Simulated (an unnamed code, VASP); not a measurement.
# Cross-check of AsP between VASP and the unnamed code, part 2 of 2

One calculation is typed for both programs; each brings its own data sets. How far apart do they land? The cell is taken from a series of runs on this material, whose earlier steps may have relaxed, scaled, displaced or heated it; both programs get it as it stands.

VASP 6.6.1 and the unnamed code.

So far: Set-up; VASP: G0W0 gap, HSE06.

**3. The unnamed code: G0W0 gap, HSE06**

Level of this step: the unnamed code beside VASP: G0W0 on Kohn-Sham DFT, plane waves, HSE06 (unnamed code).

The unnamed code runs on its PAW soft_1 files.

The same cell, functional and mesh now go to the unnamed code, which takes its cutoff from its data sets.

input.yaml reads:

```yaml
crystal:
  lattice:
    - [3.4395743765, 0.0, 0.0]
    - [-1.7197871883, 2.9787587883, 0.0]
    - [0.0, 0.0, 34.2]
  atoms:
    - { symbol: P, position: [0.3333333333, 0.6666666667, 0.4578477812] }
    - { symbol: As, position: [0.6666666667, 0.3333333333, 0.4192466198] }
    - { symbol: P, position: [0.0, 0.0, 0.5807533802] }
    - { symbol: As, position: [0.6666666667, 0.3333333333, 0.5422745579] }
  periodic: [true, true, false]
kpoints:
  mp_grid: { grid: [6, 6, 1] }
hamiltonian:
  xc: hse06
  pseudopotentials: { kind: paw, paw: { folder: soft_1 } }
scf:
  occupations: { method: fixed }
gw:
  n_empty_bands: 240
  ecut_chi: 45
  qp_bands: [v2, c2]
  qp_kpoints: band_edges
  screening: { model: contour_deformation }
```

Run with:

```
$ dft run input.yaml --threads 4 --pin off --max-ram 17510MiB --backend cpu --events-out ev --progress --plain --runs-dir out
```

Numbers of over 12 decimals in the logs are rounded to 6 here.

Output:

```text
Engine: dft, aarch64-unknown-linux-gnu
Pseudopotentials: kind: paw
Pseudopotential: P, paw, valence charge 5, recommended cutoff 420 eV (normal), soft_1/P.paw
Pseudopotential: As, paw, valence charge 15, recommended cutoff 420 eV (normal), soft_1/As.paw
Functional definition: HSE06
  parameter a = 0.25
  parameter omega = 0.11/bohr
  exchange = pbe_x - a*pbe_x_sr(omega) + a*exact_x_sr(omega)
  correlation = pbe_c
davidson cushion auto → on  (no smearing: the cushion is to keep the highest requested band from converging to the state above it; pin scf.eigensolver.cushion to override)
Crystal: 4 atoms, lattice volume = 350.402 Å³
Basis set: ecut = 420 eV, 6823 PW (Γ)
Bands: 24, of which v1, the nominal top of the filled ones, is band 20 counted from 1 (19 counted from 0)
Symmetry: 6 space group operations
Space group: P3m1 (ITA 156), of the structure as read, at distance tolerance 7.0e-5 Å
k-points: 7 of 36 (time reversal used)
Non-local potential: P, projectors of the file, l = 0: 2, l = 1: 2, l = 2: 1
Non-local potential: As, projectors of the file, l = 0: 2, l = 1: 2, l = 2: 3, l = 3: 1
PAW form: soft (Blöchl's): semilocal exchange-correlation on the pseudo side does not see the compensation charge
PAW frozen core: P, regenerated for the run's functional, and the local potential with it (the file was generated under x = pbe(κ = 0.804, μ = 0.219515), c = pbe(β = 0.066725))
PAW frozen core: As, regenerated for the run's functional, and the local potential with it (the file was generated under x = pbe(κ = 0.804, μ = 0.219515), c = pbe(β = 0.066725))
PAW one-centre angular grid: P, 110 points (default); XC on 64 Gauss nodes
PAW one-centre angular grid: As, 590 points (default); XC on 64 Gauss nodes
Initial density: superposition of atomic densities (neutral atoms: chi_scale 0, normalization atom)
Initial wavefunctions: pseudopotential atomic-orbital guess
Functional: x = pbe(κ = 0.804, μ = 0.219515), c = pbe(β = 0.066725), warm-up for x = pbe(κ = 0.804, μ = 0.219515) + 0.25 (exact − pbe) at short range (hse, ω = 0.207870 Å⁻¹), c = pbe(β = 0.066725); HSE06 as pw.x's `hse` composes it (authors' and Libxc's form: `xc: wpbeh`)
iter 1 solved again at ethr=3.31e-3 eV; its pass at ethr=1.00e-1 eV (dr2=1.32e0 eV) is discarded
SCF iter   1: F=—  HF=-11223.488477 eV  |F-HF|=—  |Δ(HF+E_count)|=         —  Δρ=1.65e-2  dr2=1.29e0  ethr=3.31e-3  ⟨swp⟩=4.4  Hψ=1010  notcnv=0
preconditioner: auto → none  [insulator: Δε(μ)=0.836 eV  Ē_g=8.612 eV  n_scr=20 (ndim 8)  ℏωp=8.9 eV  f_vac=0.716]
SCF iter   2: F=—  HF=-11224.759449 eV  |F-HF|=—  |Δ(HF+E_count)|=    1.27e0  Δρ=1.82e-2  dr2=4.10e1  ethr=3.22e-3  ⟨swp⟩=6.1  Hψ=503  notcnv=0  defer=8  recentre
SCF iter   3: F=—  HF=-11223.495518 eV  |F-HF|=—  |Δ(HF+E_count)|=    1.26e0  Δρ=1.39e-2  dr2=1.53e0  ethr=3.22e-3  ⟨swp⟩=5.0  Hψ=456  notcnv=0  defer=1
SCF iter   4: F=—  HF=-11223.392760 eV  |F-HF|=—  |Δ(HF+E_count)|=   1.03e-1  Δρ=1.07e-2  dr2=6.28e-1  ethr=3.22e-3  ⟨swp⟩=2.3  Hψ=373  notcnv=0  defer=1
iter 5 solved again at ethr=1.15e-4 eV; its pass at ethr=1.57e-3 eV (dr2=4.59e-2 eV) is discarded
SCF iter   5: F=—  HF=-11223.321617 eV  |F-HF|=—  |Δ(HF+E_count)|=   7.11e-2  Δρ=4.37e-3  dr2=4.55e-2  ethr=1.15e-4  ⟨swp⟩=3.4  Hψ=780  notcnv=0  defer=2
SCF iter   6: F=—  HF=-11223.317024 eV  |F-HF|=—  |Δ(HF+E_count)|=   4.59e-3  Δρ=1.19e-3  dr2=8.34e-3  ethr=1.14e-4  ⟨swp⟩=2.4  Hψ=375  notcnv=0
SCF iter   7: F=—  HF=-11223.318590 eV  |F-HF|=—  |Δ(HF+E_count)|=   1.57e-3  Δρ=6.67e-4  dr2=1.50e-2  ethr=2.09e-5  ⟨swp⟩=3.9  Hψ=454  notcnv=0
SCF iter   8: F=—  HF=-11223.319088 eV  |F-HF|=—  |Δ(HF+E_count)|=   4.98e-4  Δρ=5.70e-4  dr2=1.98e-2  ethr=2.09e-5  ⟨swp⟩=3.0  Hψ=403  notcnv=0
[...]
SCF 1 stopped early in 10 iterations: F = -11223.316537 eV  dr2 = 2.04e-5
  greatest PAW one-centre occupation: 0.999 electrons in one spin orbital (limit 2), on the As atom at site 3 (counted from 0), in its partial waves of l = 2
Initial density: handed on by an earlier stage of this run
Initial wavefunctions: those handed on with the density
Functional: x = pbe(κ = 0.804, μ = 0.219515) + 0.25 (exact − pbe) at short range (hse, ω = 0.207870 Å⁻¹), c = pbe(β = 0.066725); HSE06 as pw.x's `hse` composes it (authors' and Libxc's form: `xc: wpbeh`)
Exchange kernel: α = 0.2500, screened, ω = 0.2079 Å⁻¹, Wigner–Seitz truncation, v(0) = 1045.8568 eV·Å³, q-mesh 6×6×1, nearest image of the exchange supercell L = 20.64 Å, pair-density grid 15×15×135, without the augmentation charges, whose exchange is taken in its separable form by FFT convolution over the k-point mesh (sized by the pseudopotential files, 20×20×240 at the most), smooth part of the exact exchange by density-matrix convolution
Frozen-core exchange: fock
[...]
preconditioner: auto → none  [insulator: Δε(μ)=1.211 eV  Ē_g=9.815 eV  n_scr=20 (ndim 8)  ℏωp=8.9 eV  f_vac=0.721]
[...]
SCF iter   5: F=—  HF=-11226.426072 eV  |F-HF|=—  |Δ(HF+E_count)|=   1.13e-4  Δρ=3.33e-4  dr2=3.53e-3  ethr=5.10e-7  ⟨swp⟩=5.0  Hψ=636  notcnv=0
SCF iter   6: F=—  HF=-11226.425623 eV  |F-HF|=—  |Δ(HF+E_count)|=   4.49e-4  Δρ=1.42e-4  dr2=6.24e-4  ethr=5.10e-7  ⟨swp⟩=4.3  Hψ=465  notcnv=0
[...]
Frozen-core exchange: fock
SCF iter   1: F=—  HF=-11226.426320 eV  |F-HF|=—  |Δ(HF+E_count)|=         —  Δρ=2.78e-5  dr2=6.54e-6  ethr=1.20e-6  ⟨swp⟩=2.4  Hψ=374  notcnv=0
preconditioner: auto → none  [insulator: Δε(μ)=1.221 eV  Ē_g=9.835 eV  n_scr=20 (ndim 8)  ℏωp=8.9 eV  f_vac=0.721]
SCF iter   2: F=—  HF=-11226.426322 eV  |F-HF|=—  |Δ(HF+E_count)|=   2.34e-6  Δρ=1.13e-5  dr2=6.83e-7  ethr=1.23e-8  ⟨swp⟩=4.1  Hψ=642  notcnv=0
SCF iter   3: F=—  HF=-11226.426324 eV  |F-HF|=—  |Δ(HF+E_count)|=   1.05e-6  Δρ=8.27e-6  dr2=3.24e-7  ethr=1.27e-9  ⟨swp⟩=4.6  Hψ=520  notcnv=0  defer=3
iter 4 solved again at ethr=6.56e-11 eV; its pass at ethr=7.17e-10 eV (dr2=2.63e-8 eV) is discarded
SCF iter   4: F=-11226.426323 eV  HF=-11226.426323 eV  |F-HF|=2.03e-8  |Δ(HF+E_count)|=   4.51e-8  Δρ=2.60e-6  dr2=3.52e-8  ethr=6.56e-11  ⟨swp⟩=4.0  Hψ=831  notcnv=0
SCF 3 converged in 4 iterations: F = -11226.426323 eV  dr2 = 3.52e-8
hybrid outer 2: dexx = +1.548e-6 eV, tail = 1.10e-7 eV, Δε = 3.15e-3 eV (about 1.84e-4 eV left of the loop's levels)
NSCF: frozen V_eff on 7 k-points
Exchange-term sweep: 0 of 7 (spin, k) points
Exchange-term sweep: 1 of 7 (spin, k) points
Exchange-term sweep: 2 of 7 (spin, k) points
Exchange-term sweep: 3 of 7 (spin, k) points
Exchange-term sweep: 4 of 7 (spin, k) points
Exchange-term sweep: 5 of 7 (spin, k) points
Exchange-term sweep: 6 of 7 (spin, k) points
Exchange-term sweep: 7 of 7 (spin, k) points
G₀W₀ screening: q 1/7
[... further progress lines ...]
hybrid SCF converged: 2 outer / 13 inner (+10 warm-up), last move |dexx| = 1.55e-6 eV, tail = 1.10e-7 eV
Stability not checked: this state was not tested for a lower state beside it, because the functional holds exact exchange (a hybrid, or Hartree-Fock), whose exchange loop this test does not read (fock_operator; see scf.lower_state_search)
Free energy (F): -11226.426324 eV
Frozen-core exchange: fock
Harris-Foulkes:  -11226.426324 eV  (|F-HF|=2.03e-8)
Internal energy: -11226.426324 eV  (E = F + TS)
E sigma→0 (E₀):  -11226.426324 eV
Fermi energy:    -5.372780 eV
--- Per-component energies (eV) ---
  E_band       = -1135.116820
  E_kinetic    = 325.977000
  E_local      = -89228.474719  (includes V_loc(G=0)·N_el)
  E_nonlocal   = -724.510096
  E_hartree    = 44546.721997
  E_xc         = -230.462180
  E_vxc        = -215.514834  (∫ρ·V_xc dr)
  E_exx        = -137.901673  (= α·E_x^exact, valence–valence)
  E_paw        = -5058.613369  (= ΣΔE_a)
  E_vpaw       = -110.234159  (= ΣTr[D̂ρ^β])
  E_aug_tail   = -0.000012  (compensation charges beyond the density's cutoff)
  E_ewald      = 39282.508506
  E_core_change = -1.671777  (= ΣΔE_core)
  E_smearing   = -0.000000  (= −TS)
  E_closure    = 0.000000  (closes the sum)
  Σ components = -11226.426324   (vs F -11226.426324, Δ=-3.64e-12)
--- Band table (eV; the first three rows and the last of 7) ---
  k-point 0: bands = [... 16 lower, -6.5222, -6.0309, -6.0309, -5.3728, -2.7671]
  k-point 1: bands = [... 16 lower, -7.3269, -7.3084, -6.8061, -5.3884, -3.0925]
  k-point 2: bands = [... 16 lower, -8.3518, -7.8435, -7.2953, -6.5356, -4.1506]
  k-point 6: bands = [... 16 lower, -9.0152, -8.7281, -8.1193, -7.8325, -3.8848]
  the weakly bound empty levels are not read free of the cell's end (exact_exchange)
  guard bands above this table: 3 of the run's 24 bands. The solve was not asked for them (output.publish_guard_bands: true or output.eigenvalues: true publishes all)
--- G₀W₀: contour deformation, 6 samples at zero and on the imaginary axis and 2 off it, 36 q-points, 240 empty bands' worth ---
  eigenvalues of the whole cell's RPA ε∞ on this k-mesh (on a slab, of 1 + 4πα/V) = 1.2116, 3.7266, 3.7266; static W/v taken at q = 0 is 0.455039
  gw.qp_kpoints: band_edges: 5 of 7 stored k-points solved, in 1 pass; an edge of the gap read off the rows below is read off those points alone
    valence top: of the k-points left out ik 4 came nearest to being solved in a further pass, in band 20 (counted from 1, as in the quasiparticle table): it holds the edge there only if its correction is more favourable than any solved in that band by at least 0.467 eV; those differ by 0.135 eV
    conduction bottom: of the k-points left out ik 5 came nearest to being solved in a further pass, in band 21 (counted from 1, as in the quasiparticle table): it holds the edge there only if its correction is more favourable than any solved in that band by at least 1.022 eV; those differ by 0.255 eV
    ik  band        ε_KS         Σx   Σc(E_QP)       V_xc       Z   E_QP_lin       E_QP  E_QP is
     0    19     -6.0309   -16.5386     1.3714   -15.3447  0.7756    -5.8538    -5.8534  root
     0    20     -5.3728   -14.3794     1.1325   -13.2224  0.7742    -5.3974    -5.3974  root
     0    21     -2.7671    -9.8258    -3.5388   -13.9924  0.7818    -2.1347    -2.1394  root
     0    22     -2.0507    -9.8330    -3.6594   -14.1416  0.7793    -1.3939    -1.4016  root
     1    19     -6.8061   -16.4018     1.5411   -15.0236  0.7697    -6.6436    -6.6432  root
     1    20     -5.3884   -15.0598     1.2192   -13.8722  0.7722    -5.3567    -5.3567  root
     1    21     -3.0925    -8.7659    -3.3579   -12.6537  0.7738    -2.5596    -2.5627  root
     1    22     -2.5216    -8.6952    -3.3810   -12.6035  0.7760    -1.9890    -1.9943  root
     2    19     -7.2953   -15.4017     1.7289   -13.7113  0.7561    -7.2568    -7.2568  root
     2    20     -6.5356   -15.3777     1.5244   -13.9098  0.7590    -6.4789    -6.4789  root
     2    21     -4.1506    -8.3000    -3.0834   -11.8310  0.7856    -3.7001    -3.7030  root
     2    22     -3.1109    -8.2921    -3.2797   -12.0414  0.7804    -2.6376    -2.6413  root
     3    19     -8.2267   -15.3802     1.9108   -13.5135  0.7453    -8.1827    -8.1827  root
     3    20     -7.4547   -15.3287     1.7718   -13.6112  0.7476    -7.4004    -7.4003  root
     3    21     -3.8454    -8.2475    -3.2522   -11.9497  0.7839    -3.3922    -3.3954  root
     3    22     -3.4088    -7.8758    -3.2978   -11.6172  0.7848    -2.9621    -2.9653  root
     6    19     -8.1193   -15.8730     2.2191   -13.7472  0.7250    -8.0266    -8.0260  root
     6    20     -7.8325   -16.1606     1.9269   -14.3438  0.7510    -7.7228    -7.7225  root
     6    21     -3.8848    -7.2566    -3.1159   -10.7448  0.7806    -3.5104    -3.5125  root
     6    22     -3.1993    -7.4633    -3.1953   -11.0589  0.7791    -2.7967    -2.7989  root
```

Run time: 5.4 min. Hardware: 4 threads of Arm Neoverse V1, shared host; peak memory 4.5 GiB.

Reading the cycles: dr2 is the Hartree energy of the density residual (eV), the measure of convergence; HF is the Harris–Foulkes estimate of the energy, which meets the free energy F at convergence.

**4. Differences**

Known differences besides the potentials themselves: exact exchange at q = 0 is treated differently, which shows on coarse meshes; VASP keeps PBE cores, the unnamed code makes them for the functional; fixed occupations in the unnamed code, narrow Gaussian smearing in VASP; the unnamed code cuts the interaction across the vacuum, VASP repeats the sheet without a dipole correction; the data sets hold 40 valence electrons in the unnamed code (on its PAW soft_1 files) and 20 in VASP; the cutoff is 420 eV in the unnamed code and 300 eV in VASP; the unnamed code integrates over frequency by contour deformation, VASP on a grid of NOMEGA points; the unnamed code's G0W0 levels solve the quasiparticle equation, VASP's are linearised. Total energies have different zeros and are not compared.

The two programs side by side:

```
                   quantity  unnamed  VASP  difference
  G0W0 gap on the mesh (eV)    1.65  1.84       -0.18
Kohn-Sham gap under it (eV)    1.22  1.24       -0.01
```

Where the cell holds vacuum, a pressure given here is an average over it and none of the material.

**5. Outcome**

| Quantity | Value |
| --- | --- |
| difference in G0W0 gap on the mesh (G0W0 gap, HSE06) | -0.18 eV |

The difference in G0W0 gap on the mesh is -0.18 eV (G0W0 gap, HSE06). The data sets hold unlike numbers of valence electrons (40 in the unnamed code and 20 in VASP), so part of the differences may come from the potentials. What causes the difference of the G0W0 gap, HSE06 pair stays open here. How closely two codes agree says nothing of how well the functional describes the real material.

[Lines on the potential files, build, host, timing and source positions are cut from VASP's logs without a mark.]

[Logs are printed without paths, hosts, clocks, repeated set-up lines and the standing remarks that a program may print on its own settings, such as how far it seeks lower states.]

[Hosts, paths, dates, database ids (printed as entryN), source tags and the programs' standing remarks are cut or masked in the printed files.]

[VASP runs that did not converge can be left out without a line of their own.]
